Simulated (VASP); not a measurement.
Method: PBE GGA, VASP's PBE PAW potentials (set 64) (plane waves; VASP 6.6.1).

VASP input:

POSCAR:
```
FeO
1
    0.0000000000     2.1491170000     2.1491170000
    2.1491170000     0.0000000000     2.1491170000
    2.1491170000     2.1491170000     0.0000000000
Fe O
1 1
Direct
  0.0000000000   0.0000000000   0.0000000000
  0.5000000000   0.5000000000   0.5000000000
```

### KPOINTS
```
Automatic
0
gamma
 13 13 13
0 0 0
```

**INCAR**
```
ALGO = Normal
EDIFF = 1E-09
EDIFFG = -0.005
ENCUT = 560
GGA = PE
IBRION = 2
ISIF = 3
ISMEAR = 0
ISPIN = 2
LASPH = .TRUE.
LCHARG = .FALSE.
LMAXMIX = 4
LORBIT = 11
LREAL = .FALSE.
LWAVE = .FALSE.
NELM = 100
NSW = 50
PREC = Accurate
SIGMA = 0.2
SYSTEM = FeO
```

POTCAR, in this order: Fe O (PBE.64 set). Program: vasp_std. The INCAR's line for the spin-polarised start is left out here.

Gaps are read on the run's mesh, which can miss a band edge. The run has a spin-polarised start. Other spin orders were not tried in this run.

Problem. Estimate the energy per atom (σ→0), cell moment, volume per atom, band gap (on the k-mesh).

Solution. 
The energy per atom (σ→0) is -7.466 eV/atom, the cell moment comes out as 4.00 μB and the band gap (on the k-mesh) is none (metal, semimetal or under 0.01 eV). The volume per atom is 10.01 Å^3/atom. With one Fe atom in the rock-salt cell, this PBE state is ferromagnetic; real FeO is an insulator that orders antiferromagnetically at low temperature.

### OSZICAR
```
...
DAV:   5    -0.149449357248E+02    0.16234E-04   -0.11219E-05  4588   0.423E-02    0.147E-02
DAV:   6    -0.149449359856E+02   -0.26083E-06   -0.89121E-07  5990   0.151E-02    0.394E-03
DAV:   7    -0.149449359979E+02   -0.12257E-07   -0.82012E-08  5116   0.416E-03    0.227E-03
DAV:   8    -0.149449359255E+02    0.72387E-07   -0.11666E-08  4775   0.173E-03    0.596E-04
DAV:   9    -0.149449359046E+02    0.20873E-07   -0.57782E-09  4573   0.104E-03    0.100E-04
DAV:  10    -0.149449359034E+02    0.12587E-08   -0.17667E-10  2314   0.212E-04    0.414E-05
DAV:  11    -0.149449359036E+02   -0.25670E-09   -0.41139E-11  2189   0.125E-04
   3 F= -.14944936E+02 E0= -.14931430E+02  d E =-.808813E-03  mag=     3.9999
```

The structure comes from a computed database's FeO entry; how it stands against other phases isn't given here. This run relaxes it. Symmetry was kept, so distortions that lower it aren't found. The run is one of a series of settings (EDIFF = 1E-09, EDIFFG = -0.005, ENCUT = 560, IBRION = 2, ISIF = 3, NSW = 50, KPOINTS 13×13×13 Γ-centred mesh against the base run), some of them coarse on purpose.
